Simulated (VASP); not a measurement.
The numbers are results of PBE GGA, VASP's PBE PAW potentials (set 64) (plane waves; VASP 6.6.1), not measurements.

The input files of a VASP run:

INCAR:
```
SYSTEM = KF
PREC = Accurate
ENCUT = 600
EDIFF = 1E-7
NELM = 100
ALGO = Normal
LREAL = .FALSE.
LASPH = .TRUE.
ISMEAR = 0
SIGMA = 0.05
GGA = PE
LWAVE = .FALSE.
LCHARG = .FALSE.
ISIF = 2
IBRION = 2
NSW = 30
EDIFFG = -0.01
```

**KPOINTS**
```
Automatic mesh
0
Gamma
8 8 8
0 0 0
```

**POSCAR**
```
KF
1.0
 -0.0406546004   2.7103066905   2.7103066905
  2.7103066905  -0.0406546004   2.7103066905
  2.6696520902   2.6696520902   0.0000000000
K F
1 1
Cartesian
  0.0000000000   0.0000000000   0.0000000000
  2.6696520902   2.6696520902   2.7103066905
```

POTCAR, in this order: K_sv F (PBE.64 set). Program: vasp_std.

Output

File OSZICAR:
```
       N       E                     dE             d eps       ncg     rms          rms(c)
DAV:   1     0.127585416265E+03    0.12759E+03   -0.91081E+03  2280   0.144E+03
DAV:   2    -0.376610480465E+01   -0.13135E+03   -0.11935E+03  2844   0.341E+02
DAV:   3    -0.942095227603E+01   -0.56548E+01   -0.56148E+01  2932   0.691E+01
DAV:   4    -0.957443632619E+01   -0.15348E+00   -0.15336E+00  3544   0.984E+00
DAV:   5    -0.957553691919E+01   -0.11006E-02   -0.11005E-02  2888   0.101E+00    0.627E+00
DAV:   6    -0.832966327465E+01    0.12459E+01   -0.43980E+00  2564   0.180E+01    0.362E+00
DAV:   7    -0.830151845752E+01    0.28145E-01   -0.12688E-01  3168   0.316E+00    0.217E+00
DAV:   8    -0.829716172478E+01    0.43567E-02   -0.58051E-02  2468   0.284E+00    0.212E-01
DAV:   9    -0.829891281813E+01   -0.17511E-02   -0.66059E-03  3172   0.673E-01    0.122E-01
DAV:  10    -0.829947001452E+01   -0.55720E-03   -0.92888E-04  2560   0.304E-01    0.607E-02
DAV:  11    -0.829960722880E+01   -0.13721E-03   -0.37103E-04  2488   0.157E-01    0.209E-02
DAV:  12    -0.829959774728E+01    0.94815E-05   -0.66510E-05  2956   0.686E-02    0.708E-03
DAV:  13    -0.829959751917E+01    0.22811E-06   -0.51597E-06  2532   0.229E-02    0.269E-03
DAV:  14    -0.829959754475E+01   -0.25578E-07   -0.48251E-07  2896   0.634E-03
   1 F= -.82995975E+01 E0= -.82995975E+01  d E =-.829960E+01
```

OUTCAR:
```
------------------------ aborting loop because EDIFF is reached ----------------------------------------
  FORCE on cell =-STRESS in cart. coord.  units (eV):
  Direction    XX          YY          ZZ          XY          YZ          ZX
  --------------------------------------------------------------------------------------
  Total       -0.0049793     -0.0049793     -0.0090988      0.1007248      0.0000000      0.0000000
  in kB       -0.2003977     -0.2003977     -0.3661900      4.0537743      0.0000000      0.0000000
  external PRESSURE =      -0.2556618 kB  Pullay stress =       0.0000000 kB
  volume of cell :       39.81
      direct lattice vectors                 reciprocal lattice vectors
    -0.040654600  2.710306690  2.710306690    -0.181754648  0.181754648  0.184480967
     2.710306690 -0.040654600  2.710306690     0.181754648 -0.181754648  0.184480967
     2.669652090  2.669652090  0.000000000     0.187290322  0.187290322 -0.184480967
  FREE ENERGIE OF THE ION-ELECTRON SYSTEM (eV)
  ---------------------------------------------------
  free  energy   TOTEN  =        -8.2995975447 eV

  energy  without entropy=       -8.2995975447  energy(sigma->0) =       -8.29959754

 reached required accuracy - stopping structural energy minimisation
```
(Selected blocks of OUTCAR.)

The compound is KF in the rock salt structure. This cell was strained or had an atom moved on purpose.
